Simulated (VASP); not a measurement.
Consider the following.

```yaml
crystal:
  lattice:
    - [0.00000, 1.95574, 1.95574]
    - [1.95574, 0.00000, 1.95574]
    - [1.95574, 1.95574, 0.00000]
  atoms:
    - { symbol: Pd, position: [0.00000, 0.00000, 0.00000] }
```

The numbers are results of r2SCAN meta-GGA, VASP's PBE PAW potentials (set 64) (plane waves; VASP), not measurements. Run without spin polarisation (no magnetic state was tried, though Pd is close to ferromagnetism, the more so when stretched), with 480 eV cut-off, 14×14×14 Γ-centred mesh, first-order Methfessel-Paxton smearing of 0.10 eV, potentials Pd.

Each row applies one change to this cell, which was relaxed at other settings and keeps the small stress of the first row; at a fixed cut-off the stress holds a Pulay part, so it need not integrate to ΔE exactly. Stress is in GPa, positive when the cell is compressed.

```
change                                    ΔE (meV/atom)    σxx    σyy    σzz  largest shear component, with its sign (GPa)  largest force (eV/Å)
----------------------------------------  -------------  -----  -----  -----  --------------------------------------------  --------------------
none                                                0.0   0.46   0.46   0.46                                          0.00                 0.000
biaxial strain of +3.0 % in the xy plane           26.4  -9.09  -9.09  -8.53                                          0.00                 0.000
biaxial strain of +4.0 % in the xz plane              ?      ?      ?      ?                                             ?                     ?
isotropic strain of -3.0 %                         85.0  22.48  22.48  22.48                                          0.00                 0.000
biaxial strain of -2.0 % in the xy plane           17.3   9.28   9.28   8.27                                          0.00                 0.000
biaxial strain of -1.5 % in the xy plane              ?      ?      ?      ?                                             ?                     ?
biaxial strain of +1.0 % in the xy plane            2.6  -3.16  -3.16  -2.87                                          0.00                 0.000
```

Some entries are withheld; supply them.

- biaxial strain of +4.0 % in the xz plane, ΔE (meV/atom): 46.4
- biaxial strain of +4.0 % in the xz plane, σxx: -11.51
- biaxial strain of +4.0 % in the xz plane, σyy: -10.93
- biaxial strain of +4.0 % in the xz plane, σzz: -11.51
- biaxial strain of +4.0 % in the xz plane, largest shear component, with its sign (GPa): 0.00
- biaxial strain of +4.0 % in the xz plane, largest force (eV/Å): 0.000
- biaxial strain of -1.5 % in the xy plane, ΔE (meV/atom): 9.9
- biaxial strain of -1.5 % in the xy plane, σxx: 6.86
- biaxial strain of -1.5 % in the xy plane, σyy: 6.86
- biaxial strain of -1.5 % in the xy plane, σzz: 6.15
- biaxial strain of -1.5 % in the xy plane, largest shear component, with its sign (GPa): 0.00
- biaxial strain of -1.5 % in the xy plane, largest force (eV/Å): 0.000

Failed runs are left out, and for metals the shear rows, which the mesh's noise covers.

The compound is Pd in the fcc structure.
